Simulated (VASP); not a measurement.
All values below come from LDA (Ceperley-Alder, Perdew-Zunger), VASP's LDA PAW potentials (set 64) (plane waves; VASP).

A VASP calculation is set up with these files.

### INCAR
```
SYSTEM  =  PbI2
PREC  =  Accurate; ENCUT  =  520; LREAL  =  .FALSE.
LASPH  =  .TRUE.
EDIFF  =  1E-7; NELM  =  100; ALGO  =  Normal
LMAXMIX  =  4
ISMEAR  =  -5
ISIF  =  2
LWAVE  =  .FALSE.; LCHARG  =  .TRUE.; LORBIT  =  11
NEDOS  =  601
```

File POSCAR:
```
PbI2
4.46410
  0.4999999839  -0.8660254092   0.0000000000
  0.4999999839   0.8660254092   0.0000000000
  0.0000000000   0.0000000000   1.5245077443
Pb I
1 2
direct
  0.0000000000   0.0000000000   0.0000000000
  0.3333330000   0.6666670000   0.2747007467
  0.6666670000   0.3333330000   0.7252992533
```

KPOINTS:
```
Automatic mesh
0
Gamma
7 7 4
0 0 0
```

POTCAR, in this order: Pb_d I (LDA.64 set). Program: vasp_std.

The run wrote:

### OSZICAR
```
       N       E                     dE             d eps       ncg     rms          rms(c)
DAV:   1     0.234037197404E+03    0.23404E+03   -0.12019E+04  1008   0.139E+03
DAV:   2     0.126791878496E+02   -0.22136E+03   -0.21649E+03  1146   0.334E+02
DAV:   3    -0.930922661357E+01   -0.21988E+02   -0.21776E+02  1254   0.110E+02
DAV:   4    -0.101778718273E+02   -0.86865E+00   -0.86663E+00  1318   0.254E+01
DAV:   5    -0.101990252562E+02   -0.21153E-01   -0.21151E-01  1272   0.359E+00    0.409E+00
DAV:   6    -0.100608103962E+02    0.13821E+00   -0.34269E-01  1286   0.456E+00    0.272E+00
DAV:   7    -0.100511180182E+02    0.96924E-02   -0.13432E-01  1248   0.204E+00    0.911E-01
DAV:   8    -0.100494261854E+02    0.16918E-02   -0.20099E-02  1134   0.131E+00    0.205E-01
DAV:   9    -0.100494277992E+02   -0.16139E-05   -0.18612E-03  1090   0.345E-01    0.660E-02
DAV:  10    -0.100494307784E+02   -0.29792E-05   -0.16416E-04  1200   0.108E-01    0.231E-02
DAV:  11    -0.100494344643E+02   -0.36859E-05   -0.21951E-05  1274   0.282E-02    0.804E-03
DAV:  12    -0.100494333508E+02    0.11135E-05   -0.75842E-06  1142   0.212E-02    0.238E-03
DAV:  13    -0.100494333950E+02   -0.44163E-07   -0.48331E-07  1056   0.489E-03
   1 F= -.10049433E+02 E0= -.10049433E+02  d E =0.000000E+00
```

**OUTCAR**
```
------------------------ aborting loop because EDIFF is reached ----------------------------------------
  FORCE on cell =-STRESS in cart. coord.  units (eV):
  Direction    XX          YY          ZZ          XY          YZ          ZX
  --------------------------------------------------------------------------------------
  Total        0.0262918      0.0262918     -0.0207817      0.0000000      0.0000000      0.0000000
  in kB        0.3586484      0.3586484     -0.2834845      0.0000000      0.0000000      0.0000000
  external PRESSURE =       0.1446041 kB  Pullay stress =       0.0000000 kB
  volume of cell :      117.45
      direct lattice vectors                 reciprocal lattice vectors
     2.232049928 -3.866024029  0.000000000     0.224009326 -0.129331840  0.000000000
     2.232049928  3.866024029  0.000000000     0.224009326  0.129331840  0.000000000
     0.000000000  0.000000000  6.805555021     0.000000000  0.000000000  0.146938787
  FREE ENERGIE OF THE ION-ELECTRON SYSTEM (eV)
  ---------------------------------------------------
  free  energy   TOTEN  =       -10.0494333950 eV

  energy  without entropy=      -10.0494333950  energy(sigma->0) =      -10.04943339

 total charge

# of ion       s       p       d       tot
------------------------------------------
    1        1.495   0.532   9.836  11.863
    2        1.522   2.755   0.014   4.291
    3        1.522   2.755   0.014   4.291
--------------------------------------------------
tot          4.539   6.042   9.864  20.445
```
(Selected blocks of OUTCAR.)

File OUTCAR:
```
 val. band max:        3.3203697878   @ k =   0.0000   0.0000   0.5000

 cond. band min:       5.2209779875   @ k =   0.0000   0.0000   0.5000


 Fermi energy:         3.3614597702

 k-point     1 :       0.0000    0.0000    0.0000
  band No.  band energies     occupation
      1     -12.9494      2.00000
      2     -12.9493      2.00000
      3     -12.9228      2.00000
      4     -12.9159      2.00000
      5     -12.9159      2.00000
      6      -9.3800      2.00000
      7      -8.4937      2.00000
      8      -3.9849      2.00000
      9       1.8502      2.00000
     10       2.1138      2.00000
     11       2.1138      2.00000
     12       2.1495      2.00000
     13       2.1495      2.00000
     14       2.3746      2.00000
     15       5.5514      0.00000
     16       6.4737      0.00000
     17       6.4738      0.00000
     18       9.5715      0.00000

 k-point     2 :       0.1429   -0.0000    0.0000
  band No.  band energies     occupation
      1     -12.9587      2.00000
      2     -12.9461      2.00000
      3     -12.9205      2.00000
      4     -12.9174      2.00000
      5     -12.9146      2.00000
      6      -9.2757      2.00000
      7      -8.4446      2.00000
      8      -4.0185      2.00000
      9       0.8476      2.00000
     10       1.4934      2.00000
     11       1.6685      2.00000
     12       2.3872      2.00000
     13       2.5274      2.00000
     14       2.9053      2.00000
     15       5.8865      0.00000
     16       6.1982      0.00000
     17       6.5788      0.00000
     18       9.4485      0.00000

 k-point     3 :       0.2857    0.0000    0.0000
  band No.  band energies     occupation
      1     -12.9813      2.00000
      2     -12.9413      2.00000
      3     -12.9238      2.00000
      4     -12.9107      2.00000
      5     -12.9091      2.00000
      6      -8.9997      2.00000
      7      -8.3521      2.00000
      8      -4.1700      2.00000
      9       0.1391      2.00000
...
```

Unless said otherwise, spin-orbit coupling is left out, though it shifts the bands of the heavy elements here.

The compound is PbI2 in the 1T layered structure. It was relaxed first, which changed the volume by -7 %.
